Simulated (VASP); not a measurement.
Computed with LDA (Ceperley-Alder, Perdew-Zunger), VASP's LDA PAW potentials (set 64) (plane waves; VASP).

VASP ran on this input.

File POSCAR:
```
AlN
1.0
  1.4980817308  -2.5947536661   0.0000000000
  1.4980817308   2.5947536661   0.0000000000
  0.0000000000   0.0000000000   4.7982144099
Al N
2 2
direct
  0.6666670000   0.3333330000   0.5000700257
  0.3333330000   0.6666670000   0.0000700257
  0.6666670000   0.3333330000   0.8819299743
  0.3333330000   0.6666670000   0.3819299743
```

KPOINTS:
```
Automatic mesh
0
Gamma
9 9 5
0 0 0
```

**INCAR**
```
# general
SYSTEM=AlN
PREC  =Accurate
ENCUT =620   # plane-wave cut-off (eV)
LREAL =.FALSE.   # projection in real space or not
LASPH =.TRUE.   # aspherical one-centre terms

# electronic loop
EDIFF =1E-6   # SCF stop (eV)
NELM  =100   # most electronic steps
ALGO  =Normal   # blocked Davidson

# smearing
ISMEAR=0
SIGMA =0.05   # width (eV)

# ions
IBRION=2   # conjugate gradients
NSW   =40   # most ionic steps
ISIF  =4   # ions and shape, fixed volume
EDIFFG=-0.005   # ionic stop

# output
LWAVE =.FALSE.
LCHARG=.FALSE.
```

POTCAR, in this order: Al N (LDA.64 set). Program: vasp_std.

What VASP printed:

### OSZICAR
```
       N       E                     dE             d eps       ncg     rms          rms(c)
DAV:   1     0.575780121701E+02    0.57578E+02   -0.86847E+03   864   0.139E+03
DAV:   2    -0.343567250196E+02   -0.91935E+02   -0.85914E+02  1212   0.239E+02
DAV:   3    -0.381620478540E+02   -0.38053E+01   -0.37936E+01  1140   0.520E+01
DAV:   4    -0.381860494700E+02   -0.24002E-01   -0.23992E-01  1000   0.502E+00
DAV:   5    -0.381863088619E+02   -0.25939E-03   -0.25938E-03  1088   0.510E-01    0.131E+01
DAV:   6    -0.327353123347E+02    0.54510E+01   -0.18166E+01  1000   0.332E+01    0.470E+00
DAV:   7    -0.326471628804E+02    0.88149E-01   -0.67895E-01  1016   0.621E+00    0.291E+00
DAV:   8    -0.325931346051E+02    0.54028E-01   -0.78154E-02   960   0.280E+00    0.370E-01
DAV:   9    -0.325888311524E+02    0.43035E-02   -0.12357E-02  1056   0.836E-01    0.200E-01
DAV:  10    -0.325889469789E+02   -0.11583E-03   -0.55356E-04   988   0.193E-01    0.100E-01
DAV:  11    -0.325889118099E+02    0.35169E-04   -0.71585E-05  1008   0.773E-02    0.182E-02
DAV:  12    -0.325889115944E+02    0.21550E-06   -0.86770E-07   652   0.843E-03
   1 F= -.32588912E+02 E0= -.32588912E+02  d E =-.325889E+02
       N       E                     dE             d eps       ncg     rms          rms(c)
DAV:   1    -0.325911949983E+02   -0.22832E-02   -0.88293E-02   868   0.287E+00    0.174E-01
DAV:   2    -0.325904977165E+02    0.69728E-03   -0.92528E-04  1088   0.293E-01    0.980E-02
DAV:   3    -0.325901491309E+02    0.34859E-03   -0.56901E-04  1052   0.212E-01    0.624E-03
DAV:   4    -0.325901519947E+02   -0.28638E-05   -0.34867E-05   932   0.542E-02    0.489E-03
DAV:   5    -0.325901517411E+02    0.25361E-06   -0.57041E-07   556   0.788E-03
   2 F= -.32590152E+02 E0= -.32590152E+02  d E =-.124015E-02
       N       E                     dE             d eps       ncg     rms          rms(c)
DAV:   1    -0.325905328983E+02   -0.38090E-03   -0.19639E-02   868   0.135E+00    0.823E-02
DAV:   2    -0.325903776075E+02    0.15529E-03   -0.20645E-04  1092   0.138E-01    0.462E-02
DAV:   3    -0.325903000192E+02    0.77588E-04   -0.12665E-04  1040   0.100E-01    0.297E-03
DAV:   4    -0.325903006543E+02   -0.63511E-06   -0.77962E-06   940   0.256E-02
   3 F= -.32590301E+02 E0= -.32590301E+02  d E =-.138906E-02
       N       E                     dE             d eps       ncg     rms          rms(c)
DAV:   1    -0.325908629796E+02   -0.56296E-03   -0.92511E-02   864   0.284E+00    0.543E-02
DAV:   2    -0.325909052666E+02   -0.42287E-04   -0.11450E-03  1024   0.299E-01    0.334E-02
DAV:   3    -0.325908646504E+02    0.40616E-04   -0.41732E-05  1040   0.681E-02    0.125E-02
DAV:   4    -0.325908610857E+02    0.35647E-05   -0.23442E-05  1056   0.408E-02    0.504E-03
DAV:   5    -0.325908608947E+02    0.19106E-06   -0.13530E-06   500   0.119E-02
   4 F= -.32590861E+02 E0= -.32590861E+02  d E =-.560240E-03
       N       E                     dE             d eps       ncg     rms          rms(c)
DAV:   1    -0.325908693231E+02   -0.82374E-05   -0.16059E-03   864   0.375E-01    0.720E-03
DAV:   2    -0.325908701815E+02   -0.85843E-06   -0.20552E-05  1024   0.398E-02    0.423E-03
DAV:   3    -0.325908695006E+02    0.68093E-06   -0.61547E-07   476   0.875E-03
   5 F= -.32590870E+02 E0= -.32590870E+02  d E =-.568846E-03
```

OUTCAR:
```
------------------------ aborting loop because EDIFF is reached ----------------------------------------
  FORCE on cell =-STRESS in cart. coord.  units (eV):
  Direction    XX          YY          ZZ          XY          YZ          ZX
  --------------------------------------------------------------------------------------
  Total        5.4746437      5.4746437      5.4589867      0.0000000     -0.0000000      0.0000000
  in kB      235.1392656    235.1392642    234.4667857      0.0000000     -0.0000000      0.0000000
  external PRESSURE =     234.9151052 kB  Pullay stress =       0.0000000 kB
  volume of cell :       37.30
      direct lattice vectors                 reciprocal lattice vectors
     1.502853426 -2.603018482  0.000000000     0.332700443 -0.192084691  0.000000000
     1.502853426  2.603018482 -0.000000000     0.332700443  0.192084691 -0.000000000
    -0.000000000  0.000000000  4.767793260     0.000000000  0.000000000  0.209740638
  FREE ENERGIE OF THE ION-ELECTRON SYSTEM (eV)
  ---------------------------------------------------
  free  energy   TOTEN  =       -32.5908695006 eV

  energy  without entropy=      -32.5908695006  energy(sigma->0) =      -32.59086950

 reached required accuracy - stopping structural energy minimisation
```
(Selected blocks of OUTCAR.)

**CONTCAR**
```
AlN
   1.00000000000000
     1.5028534257130304   -2.6030184820513433    0.0000000000000000
     1.5028534257130304    2.6030184820513433   -0.0000000000000000
    -0.0000000000000000    0.0000000000000000    4.7677932600432209
  Al              N
     2     2
Direct
     0.6666669999999968    0.3333330000000032    0.4986719582509210
     0.3333330000000032    0.6666669999999968    0.9986719582509211
     0.6666669999999968    0.3333330000000032    0.8833280417490768
     0.3333330000000032    0.6666669999999968    0.3833280417490769
```

The compound is AlN in the wurtzite structure. This cell is one point of a volume scan, at 0.91 of the reference volume. Symmetry was kept, so distortions that lower it aren't found.
